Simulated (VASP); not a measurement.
Here is the system:

```
Be4STe3
1.0
    0.00085     5.43463     5.42878
    5.43463     0.00085     5.42878
    2.71774     2.71774     0.00000
Be Te S
4 3 1
Direct
  0.99935   0.99935   0.00129
  0.97018   0.51185   0.01797
  0.51185   0.97018   0.01797
  0.51753   0.51753   0.96493
  0.12580   0.12580   0.24839
  0.12516   0.62428   0.25056
  0.62428   0.12516   0.25056
  0.62584   0.62584   0.24832
```

Method: PBEsol GGA, VASP's PBE PAW potentials (set 64) (plane waves; VASP). Run with 400 eV cut-off, 4×4×8 Γ-centred mesh, tetrahedra with Blöchl corrections, potentials Be Te S.

Unless said otherwise, spin-orbit coupling is left out, though it shifts the bands of the heavy elements here.

### Question
Tabulate the total density of states (states/eV per cell) against energy (eV; zero at the valence-band maximum or, without a gap, the Fermi level).

### Answer

| E (eV) | DOS (states/eV) |
|---|---|
| -9.93 | 0.00 |
| -9.30 | 0.00 |
| -8.67 | 0.00 |
| -8.04 | 0.00 |
| -7.51 | 0.00 |
| -6.88 | 0.00 |
| -6.25 | 0.04 |
| -5.62 | 4.98 |
| -4.99 | 4.91 |
| -4.46 | 2.44 |
| -3.83 | 5.02 |
| -3.20 | 5.05 |
| -2.57 | 4.87 |
| -1.94 | 4.36 |
| -1.31 | 4.08 |
| -0.68 | 1.67 |
| -0.15 | 0.12 |
| 0.48 | 0.00 |
| 1.11 | 0.00 |
| 1.74 | 0.32 |
| 2.37 | 2.06 |
| 2.90 | 3.16 |
| 3.53 | 5.29 |
| 4.16 | 3.36 |
| 4.79 | 0.23 |
Within 2 eV below the valence-band maximum the largest weight inside VASP's projection spheres is Te p, then Be p.

The structure was generated: Be4STe3 was put into an ordered model structure (Amm2), which need not be its known phase. It was relaxed first.
